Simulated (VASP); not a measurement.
VASP runs on YSi (a trial cell in the rocksalt structure, space group Fm-3m) share one base input (PBE GGA, plane waves, VASP's PBE PAW potentials (set 64)) and change the settings named in each case.

### POSCAR
```
YSi
1
    0.0000000000     3.0330190000     3.0330190000
    3.0330190000     0.0000000000     3.0330190000
    3.0330190000     3.0330190000     0.0000000000
Si Y
1 1
Direct
  0.0000000000   0.0000000000   0.0000000000
  0.5000000000   0.5000000000   0.5000000000
```

### INCAR
```
LASPH=T   ! aspherical one-centre terms
LCHARG=F
NELM=100
ALGO=Normal
ENCUT=400   ! plane-wave cut-off (eV)
LWAVE=F
PREC=Accurate
GGA=PE   ! PBE
ISIF=2   ! forces and stress, cell fixed
LREAL=F
ISMEAR=1
SYSTEM=YSi
SIGMA=0.1   ! width (eV)
EDIFF=1E-6
LMAXMIX=4   ! l cut-off of mixed one-centre charges
```

KPOINTS:
```
Automatic mesh
0
Gamma
9 9 9
0 0 0
```

POTCAR, in this order: Si Y_sv (PBE.64 set). Program: vasp_std.

```tsv
change	pressure (GPa)	electronic steps
base run	-6.57	13
NBANDS = 8	-6.57	13
NBANDS = 9	-6.57	13
NBANDS = 15	-6.56	13
NBANDS = 22	-6.57	14
```

The structure was generated: YSi was put into the rocksalt type (Fm-3m), which need not be its known phase. The cell was not relaxed at this level. The electron count is odd and the run is not spin-polarised, which forces a metal.
